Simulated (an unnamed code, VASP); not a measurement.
One calculation of BeB, two programs

```
CELL_PARAMETERS angstrom
2.58357 0.00000 0.00000
0.00000 2.58357 0.00000
0.00000 0.00000 2.58357
ATOMIC_POSITIONS crystal
Be 0.00000 0.00000 0.00000
B 0.50000 0.50000 0.50000
```

Change from the starting cell: species swapped into the MnNi type (Pm-3m, No. 221).

Alike in both runs: task single point; functional PBE; k mesh 6 × 6 × 6; occupations gaussian, width 0.1 eV; no spin polarisation.

```csv
,VASP,unnamed code
version,VASP 6.6.1,unnamed code
potentials or method,"VASP PAW PBE potentials, release 64 (Be, B)","scalar-relativistic, plane waves, PAW"
plane-wave cutoff (eV),520,420
valence electrons in the cell,5,5
```

|  | VASP | unnamed code | unnamed code less VASP |
| --- | --- | --- | --- |
| gap on the k mesh at the Fermi level (eV) | none | none | - |
| pressure (GPa) | -25.4 | -25.4 | -0.03 |

A gap of «none» marks a metal or a gap that the smearing closes. The functional is the same, so the differences come from potentials, cutoffs and numerics.

Caveats: the k mesh is coarse (spacing up to 0.41 Å⁻¹), so the values aren't converged; so large a pressure means that the cell lies far from this level's equilibrium, or that cutoff or potentials fall short (VASP).

Cost of the runs:

- unnamed code: 0.8 s of wall time on 1 thread of an Intel Xeon Platinum 8488C (Sapphire Rapids), started by `dft run input.yaml --threads 1 --pin off --max-ram 2048MiB --backend cpu --events-out ev --progress --plain --runs-dir out`.

Each run was timed once on a host shared with other jobs, which can slow it. A time includes anything else that the run computed. The unnamed code was a development build. These times show the scale of the cost.
